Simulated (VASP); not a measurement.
# AlNi3 with r2SCAN + rVV10: from relaxation to properties, part 9 of 13

Aim: relax AlNi3, then compute properties on the relaxed cell. The start is a computed cell from the Materials Project.

VASP 6.6.1, plane waves and PAW; the level of theory is named at each step.

Still holding for the runs below: The magnetic order is the only one that the search above brought to convergence with its moments; longer or canted patterns were not tried.

So far, moment of the cell, from the last line of the log (μB): step 2 (magnetic order: ferromagnetic) 0.855; step 8 (relaxing cell and atoms (r2SCAN + rVV10)) 0.853; step 9 (density, ELF and potential (r2SCAN + rVV10)) 0.854.

## Step 11: Density of states (r2SCAN + rVV10)

Level of this step: r2SCAN with rVV10, spin-polarised from a ferromagnetic start; plane waves and PAW (Al, Ni) (VASP).

A density of states needs more k-points than a total energy; ISMEAR = -5 takes tetrahedra, and LORBIT projects the states on the PAW spheres. The mesh is finer than in the run before.

Input file INCAR:

```
SYSTEM = AlNi3
PREC = Accurate
ENCUT = 400
EDIFF = 1E-06
NELM = 100
ISMEAR = -5
SIGMA = 0.2
LREAL = .FALSE.
ALGO = Normal
METAGGA = R2SCAN
LUSE_VDW = .TRUE.
IVDW_NL = 2
BPARAM = 11.95
CPARAM = 0.0093
LASPH = .TRUE.
NBANDS = 33
ISPIN = 2
MAGMOM = -0.02 0.323 0.323 0.323
LMAXMIX = 4
LORBIT = 11
LWAVE = .FALSE.
LCHARG = .FALSE.
KPAR = 8
NEDOS = 2001
```

Input file POSCAR:

```
AlNi3
1.0
    3.5153232948      0.0000000000      0.0000000000
    0.0000000000      3.5153232948      0.0000000000
    0.0000000000      0.0000000000      3.5153232948
Al Ni
1 3
Direct
    0.0000000000      0.0000000000      0.0000000000
    0.0000000000      0.5000000000      0.5000000000
    0.5000000000      0.0000000000      0.5000000000
    0.5000000000      0.5000000000      0.0000000000
```

Input file KPOINTS:

```
Automatic mesh
0
Gamma
9 9 9
0 0 0
```

The projector-augmented-wave data sets are Al and Ni (PBE family, release 64).

Command:

```bash
mpirun -np 8 vasp_std
```

The log of the run:

```text
[... set-up lines as in an earlier step ...]
 entering main loop
       N       E                     dE             d eps       ncg     rms          rms(c)
Total rVV10 correction in eV:      0.8482919    38.8319069
Total rVV10 correction in eV:      0.8482919    38.8319069
Total rVV10 correction in eV:      0.8482919    38.8319069
Total rVV10 correction in eV:      0.8482919    38.8319069
Total rVV10 correction in eV:      0.8482919    38.8319069
Total rVV10 correction in eV:      0.8482919    38.8319069
Total rVV10 correction in eV:      0.8482919    38.8319069
Total rVV10 correction in eV:      0.8482919    38.8319069
DAV:   1     0.158929814411E+03    0.15893E+03   -0.11088E+04  4820   0.109E+03
DAV:   2    -0.372439838827E+02   -0.19617E+03   -0.17708E+03  4735   0.245E+02
DAV:   3    -0.515050394951E+02   -0.14261E+02   -0.13324E+02  5204   0.781E+01
DAV:   4    -0.517792375494E+02   -0.27420E+00   -0.27373E+00  5201   0.107E+01
DAV:   5    -0.517899564070E+02   -0.10719E-01   -0.10719E-01  6169   0.187E+00    0.208E+01
Total rVV10 correction in eV:      0.7728792    38.8319126
Total rVV10 correction in eV:      0.7728792    38.8319126
Total rVV10 correction in eV:      0.7728792    38.8319126
Total rVV10 correction in eV:      0.7728792    38.8319126
Total rVV10 correction in eV:      0.7728792    38.8319126
Total rVV10 correction in eV:      0.7728792    38.8319126
Total rVV10 correction in eV:      0.7728792    38.8319126
Total rVV10 correction in eV:      0.7728792    38.8319126
DAV:   6    -0.489037441949E+02    0.28862E+01   -0.27402E+01  5383   0.951E+01    0.219E+01
Total rVV10 correction in eV:      0.8067890    38.8319134
Total rVV10 correction in eV:      0.8067890    38.8319134
Total rVV10 correction in eV:      0.8067890    38.8319134
Total rVV10 correction in eV:      0.8067890    38.8319134
Total rVV10 correction in eV:      0.8067890    38.8319134
Total rVV10 correction in eV:      0.8067890    38.8319134
Total rVV10 correction in eV:      0.8067890    38.8319134
Total rVV10 correction in eV:      0.8067890    38.8319134
DAV:   7    -0.434381672701E+02    0.54656E+01   -0.79328E+00  5759   0.469E+01    0.312E+00
Total rVV10 correction in eV:      0.8029906    38.8319130
Total rVV10 correction in eV:      0.8029906    38.8319130
Total rVV10 correction in eV:      0.8029906    38.8319130
Total rVV10 correction in eV:      0.8029906    38.8319130
Total rVV10 correction in eV:      0.8029906    38.8319130
Total rVV10 correction in eV:      0.8029906    38.8319130
Total rVV10 correction in eV:      0.8029906    38.8319130
Total rVV10 correction in eV:      0.8029906    38.8319130
DAV:   8    -0.435057956628E+02   -0.67628E-01   -0.20488E-01  5572   0.409E+00    0.212E+00
Total rVV10 correction in eV:      0.7971783    38.8319130
Total rVV10 correction in eV:      0.7971783    38.8319130
Total rVV10 correction in eV:      0.7971783    38.8319130
Total rVV10 correction in eV:      0.7971783    38.8319130
Total rVV10 correction in eV:      0.7971783    38.8319130
Total rVV10 correction in eV:      0.7971783    38.8319130
Total rVV10 correction in eV:      0.7971783    38.8319130
Total rVV10 correction in eV:      0.7971783    38.8319130
DAV:   9    -0.434950589203E+02    0.10737E-01   -0.43609E-02  6573   0.349E+00    0.782E-01
Total rVV10 correction in eV:      0.7960889    38.8319131
Total rVV10 correction in eV:      0.7960889    38.8319131
Total rVV10 correction in eV:      0.7960889    38.8319131
Total rVV10 correction in eV:      0.7960889    38.8319131
Total rVV10 correction in eV:      0.7960889    38.8319131
Total rVV10 correction in eV:      0.7960889    38.8319131
Total rVV10 correction in eV:      0.7960889    38.8319131
Total rVV10 correction in eV:      0.7960889    38.8319131
DAV:  10    -0.434981854642E+02   -0.31265E-02   -0.10336E-02  5631   0.102E+00    0.367E-01
Total rVV10 correction in eV:      0.7959321    38.8319131
Total rVV10 correction in eV:      0.7959321    38.8319131
Total rVV10 correction in eV:      0.7959321    38.8319131
Total rVV10 correction in eV:      0.7959321    38.8319131
Total rVV10 correction in eV:      0.7959321    38.8319131
Total rVV10 correction in eV:      0.7959321    38.8319131
Total rVV10 correction in eV:      0.7959321    38.8319131
Total rVV10 correction in eV:      0.7959321    38.8319131
DAV:  11    -0.434993797592E+02   -0.11943E-02   -0.96141E-04  5700   0.323E-01    0.207E-01
Total rVV10 correction in eV:      0.7955133    38.8319131
Total rVV10 correction in eV:      0.7955133    38.8319131
Total rVV10 correction in eV:      0.7955133    38.8319131
Total rVV10 correction in eV:      0.7955133    38.8319131
Total rVV10 correction in eV:      0.7955133    38.8319131
Total rVV10 correction in eV:      0.7955133    38.8319131
Total rVV10 correction in eV:      0.7955133    38.8319131
Total rVV10 correction in eV:      0.7955133    38.8319131
DAV:  12    -0.434998137246E+02   -0.43397E-03   -0.34474E-04  5892   0.253E-01    0.785E-02
Total rVV10 correction in eV:      0.7956281    38.8319131
Total rVV10 correction in eV:      0.7956281    38.8319131
Total rVV10 correction in eV:      0.7956281    38.8319131
Total rVV10 correction in eV:      0.7956281    38.8319131
Total rVV10 correction in eV:      0.7956281    38.8319131
Total rVV10 correction in eV:      0.7956281    38.8319131
Total rVV10 correction in eV:      0.7956281    38.8319131
Total rVV10 correction in eV:      0.7956281    38.8319131
DAV:  13    -0.434997989464E+02    0.14778E-04   -0.85390E-05  5231   0.107E-01    0.251E-02
Total rVV10 correction in eV:      0.7956645    38.8319131
Total rVV10 correction in eV:      0.7956645    38.8319131
Total rVV10 correction in eV:      0.7956645    38.8319131
Total rVV10 correction in eV:      0.7956645    38.8319131
Total rVV10 correction in eV:      0.7956645    38.8319131
Total rVV10 correction in eV:      0.7956645    38.8319131
Total rVV10 correction in eV:      0.7956645    38.8319131
Total rVV10 correction in eV:      0.7956645    38.8319131
DAV:  14    -0.434997855038E+02    0.13443E-04   -0.88242E-06  5815   0.268E-02    0.904E-03
Total rVV10 correction in eV:      0.7956789    38.8319131
Total rVV10 correction in eV:      0.7956789    38.8319131
Total rVV10 correction in eV:      0.7956789    38.8319131
Total rVV10 correction in eV:      0.7956789    38.8319131
Total rVV10 correction in eV:      0.7956789    38.8319131
Total rVV10 correction in eV:      0.7956789    38.8319131
Total rVV10 correction in eV:      0.7956789    38.8319131
Total rVV10 correction in eV:      0.7956789    38.8319131
DAV:  15    -0.434997711436E+02    0.14360E-04   -0.90445E-07  3611   0.105E-02    0.244E-03
Total rVV10 correction in eV:      0.7956806    38.8319131
Total rVV10 correction in eV:      0.7956806    38.8319131
Total rVV10 correction in eV:      0.7956806    38.8319131
Total rVV10 correction in eV:      0.7956806    38.8319131
Total rVV10 correction in eV:      0.7956806    38.8319131
Total rVV10 correction in eV:      0.7956806    38.8319131
Total rVV10 correction in eV:      0.7956806    38.8319131
Total rVV10 correction in eV:      0.7956806    38.8319131
DAV:  16    -0.434997680843E+02    0.30593E-05   -0.28288E-07  2543   0.411E-03    0.112E-03
Total rVV10 correction in eV:      0.7956821    38.8319131
Total rVV10 correction in eV:      0.7956821    38.8319131
Total rVV10 correction in eV:      0.7956821    38.8319131
Total rVV10 correction in eV:      0.7956821    38.8319131
Total rVV10 correction in eV:      0.7956821    38.8319131
Total rVV10 correction in eV:      0.7956821    38.8319131
Total rVV10 correction in eV:      0.7956821    38.8319131
Total rVV10 correction in eV:      0.7956821    38.8319131
DAV:  17    -0.434997684169E+02   -0.33262E-06   -0.46031E-08  2485   0.218E-03
Total rVV10 correction in eV:      0.7956812    38.8319131
Total rVV10 correction in eV:      0.7956812    38.8319131
Total rVV10 correction in eV:      0.7956812    38.8319131
Total rVV10 correction in eV:      0.7956812    38.8319131
Total rVV10 correction in eV:      0.7956812    38.8319131
Total rVV10 correction in eV:      0.7956812    38.8319131
Total rVV10 correction in eV:      0.7956812    38.8319131
Total rVV10 correction in eV:      0.7956812    38.8319131
Total rVV10 correction in eV:      0.7956821    38.8319131
Total rVV10 correction in eV:      0.7956821    38.8319131
Total rVV10 correction in eV:      0.7956821    38.8319131
Total rVV10 correction in eV:      0.7956821    38.8319131
Total rVV10 correction in eV:      0.7956821    38.8319131
Total rVV10 correction in eV:      0.7956821    38.8319131
Total rVV10 correction in eV:      0.7956821    38.8319131
Total rVV10 correction in eV:      0.7956821    38.8319131
   1 F= -.43499768E+02 E0= -.43499768E+02  d E =0.000000E+00  mag=     0.8951
 -----------------------------------------------------------------------------
|                                                                             |
|           W    W    AA    RRRRR   N    N  II  N    N   GGGG   !!!           |
|           W    W   A  A   R    R  NN   N  II  NN   N  G    G  !!!           |
|           W    W  A    A  R    R  N N  N  II  N N  N  G       !!!           |
|           W WW W  AAAAAA  RRRRR   N  N N  II  N  N N  G  GGG   !            |
|           WW  WW  A    A  R   R   N   NN  II  N   NN  G    G                |
|           W    W  A    A  R    R  N    N  II  N    N   GGGG   !!!           |
|                                                                             |
|     Tetrahedron method does not include variations of the Fermi             |
|     occupations, so forces and stress will be inaccurate. We suggest        |
|     using a different smearing scheme ISMEAR = 1 or 2 for metals in         |
|     relaxations.                                                            |
|                                                                             |
 -----------------------------------------------------------------------------
```

Run time: 62 s. Hardware: 8 MPI ranks of Intel Xeon Platinum 8259CL at 2.50GHz (Skylake/Cascade Lake), shared host; peak memory 2.1 GiB; 8.1 min of CPU time.

OUTCAR, selected parts (step 11):

```text
   k-points           NKPTS =     35   k-points in BZ     NKDIM =     35   number of bands    NBANDS=     33

   NELECT =      33.0000    total number of electrons

 E-fermi :   9.9028

 spin component 1
 k-point     1 :       0.0000    0.0000    0.0000
  band No.  band energies     occupation
    ...
     12       9.0325      1.00000
     13       9.3753      1.00000
     14       9.4823      1.00000
     15       9.4823      1.00000
     16       9.4823      1.00000
     17      10.7795      0.00000
     18      10.7795      0.00000
     19      10.7795      0.00000
     20      16.7517      0.00000
     21      16.7517      0.00000
    ...

 k-point     2 :       0.1111    0.0000    0.0000
  band No.  band energies     occupation
    ...
     12       9.0342      1.00000
     13       9.1835      1.00000
     14       9.1835      1.00000
     15       9.3179      1.00000
     16       9.4823      1.00000
     17      10.1377      0.07194
     18      11.2811      0.00000
     19      11.2811      0.00000
     20      16.7325      0.00000
     21      17.2399      0.00000
    ...

  Total        0.0151655      0.0151655      0.0151655     -0.0000000     -0.0000000      0.0000000
  in kB        0.5593328      0.5593328      0.5593328     -0.0000000     -0.0000000      0.0000000
  external PRESSURE =       0.5593328 kB  Pullay stress =       0.0000000 kB

  FREE ENERGIE OF THE ION-ELECTRON SYSTEM (eV)
  ---------------------------------------------------
  free  energy   TOTEN  =       -43.4997684169 eV

  energy  without entropy=      -43.4997684169  energy(sigma->0) =      -43.49976842

 magnetization (x)
# of ion       s       p       d       tot
------------------------------------------
    1       -0.002  -0.016   0.000  -0.018
    2       -0.008  -0.027   0.370   0.335
    3       -0.008  -0.027   0.370   0.335
    4       -0.008  -0.027   0.370   0.335
--------------------------------------------------
tot         -0.024  -0.098   1.109   0.987

[... 7 parts as in an earlier step ...]

[... 15 further parts left out ...]
```

With tetrahedra the forces and stress of a metal are not exact derivatives of the energy.

Numbers from this step:

| Property | Result |
| --- | --- |
| SCF cycles | 17 |
| irreducible k-points | 35 |
| Fermi energy | 9.903 eV |
| pressure | 0.05593 GPa |
| moment of the cell, from the last line of the log | 0.8951 μB |
| DOS at the Fermi level | 2.198 states/eV/cell |

The density of states has structure finer than the step of the table below, so its rows give means over 0.5 eV, whole bins alone (the curve runs from -12.0 to 7.94 eV). Peaks (eV: height): total up -3.65: 5.52, -2.53: 5.98, -1.49: 9.45, -1.33: 7.83; total down -2.61: 4.85, -1.97: 5.9, -1.25: 7.6, -0.93: 9.77; Ni d up -3.65: 4.21, -2.53: 5.30, -1.49: 8.94, -1.33: 7.35; Ni d down -2.61: 3.91, -1.97: 5.23, -1.25: 7.03, -0.93: 9.07; Ni p up -3.65: 0.351, -3.01: 0.23, -2.53: 0.250, -0.77: 0.216.

States under -12.0 eV and over 7.9 eV are left out. Density of states against energy, zero at the Fermi level; means over each step; 7 of 10 lines; values in states/eV/cell:

```csv
energy (eV),total up,total down,Ni d up,Ni d down,Ni p up,Ni p down,Ni s up
-11.5,0,0,0,0,0,0,0
-11.0,4.4e-5,0.00373,0,1.3e-5,0,1.8e-5,2.2e-5
-10.5,0.0451,0.0728,3.5e-4,5.1e-4,8.2e-4,0.00177,0.0213
-10.0,0.111,0.125,9.4e-4,0.00113,0.00431,0.00589,0.0496
-9.5,0.153,0.166,0.00230,0.00259,0.00945,0.0115,0.0636
-9.0,0.194,0.204,0.00437,0.00477,0.0167,0.0192,0.0738
-8.5,0.245,0.279,0.00844,0.00964,0.0268,0.0329,0.0829
-8.0,0.330,0.314,0.0166,0.0163,0.0428,0.0427,0.0975
-7.5,0.297,0.281,0.0243,0.0230,0.0424,0.0418,0.0744
-7.0,0.294,0.306,0.0391,0.0395,0.0428,0.0449,0.0609
-6.5,0.447,0.428,0.0904,0.0815,0.0570,0.0559,0.0905
-6.0,0.383,0.372,0.0883,0.0758,0.0435,0.0453,0.0972
-5.5,0.638,0.586,0.179,0.142,0.0726,0.0733,0.156
-5.0,0.963,0.822,0.419,0.303,0.0865,0.0881,0.165
-4.5,1.34,1.04,0.774,0.506,0.0878,0.0903,0.147
-4.0,1.71,1.19,1.25,0.760,0.0823,0.0708,0.0930
-3.5,4.37,3.05,3.50,2.15,0.218,0.222,0.0774
-3.0,3.24,2.49,2.61,1.96,0.205,0.136,0.0294
-2.5,3.98,3.15,3.47,2.62,0.184,0.173,0.0222
-2.0,2.39,3.95,2.15,3.45,0.0747,0.182,0.0172
-1.5,6.04,3.95,5.66,3.59,0.0921,0.105,0.0451
-1.0,4.15,5.92,3.83,5.48,0.109,0.146,0.0421
-0.5,2.29,2.59,1.97,2.18,0.137,0.190,0.0332
0.0,0.429,1.97,0.257,1.75,0.0741,0.0922,0.0143
0.5,0.461,0.847,0.279,0.716,0.0714,0.0564,0.0164
1.0,0.753,0.445,0.436,0.321,0.114,0.0460,0.0415
1.5,0.738,0.963,0.352,0.615,0.150,0.125,0.0379
2.0,0.550,0.753,0.227,0.409,0.130,0.132,0.0267
2.5,0.444,0.537,0.163,0.252,0.116,0.113,0.0195
3.0,0.402,0.447,0.135,0.187,0.112,0.106,0.0159
3.5,0.293,0.352,0.0895,0.131,0.0867,0.0922,0.0101
4.0,0.244,0.224,0.0834,0.0794,0.0533,0.0581,0.0169
4.5,0.440,0.305,0.159,0.125,0.0506,0.0355,0.0867
5.0,0.650,0.636,0.204,0.236,0.109,0.0812,0.113
5.5,0.672,0.743,0.194,0.242,0.142,0.140,0.0924
6.0,0.563,0.602,0.158,0.187,0.127,0.125,0.0679
6.5,0.550,0.564,0.151,0.168,0.130,0.126,0.0554
7.0,0.610,0.620,0.171,0.186,0.133,0.132,0.0647
7.5,0.565,0.580,0.149,0.166,0.120,0.119,0.0614
```

The finer mesh and the other smearing move the Fermi level by +0.01 eV from the 6×6×6 run, a small shift, which tests the Fermi level alone. Of the states within 0.3 eV of the Fermi level, the largest shares in the PAW spheres are Ni d 83 % and Ni p 7 %. The rest lies in smaller channels or between the spheres.

(Part 9 of 13 ends here.)

[Lines on the potential files, build, host, timing and source positions are cut from VASP's logs without a mark.]

[Logs are printed without paths, hosts, clocks, repeated set-up lines and the standing remarks that a program may print on its own settings, such as how far it seeks lower states.]

[Hosts, paths, dates, database ids (printed as entryN), source tags and the programs' standing remarks are cut or masked in the printed files.]

[A measured line is paired with the nearest computed mode of its activity, which favours agreement.]

[In band tables of VASP the shares of atoms and orbitals are scaled to a sum of 1 inside the atoms' spheres.]
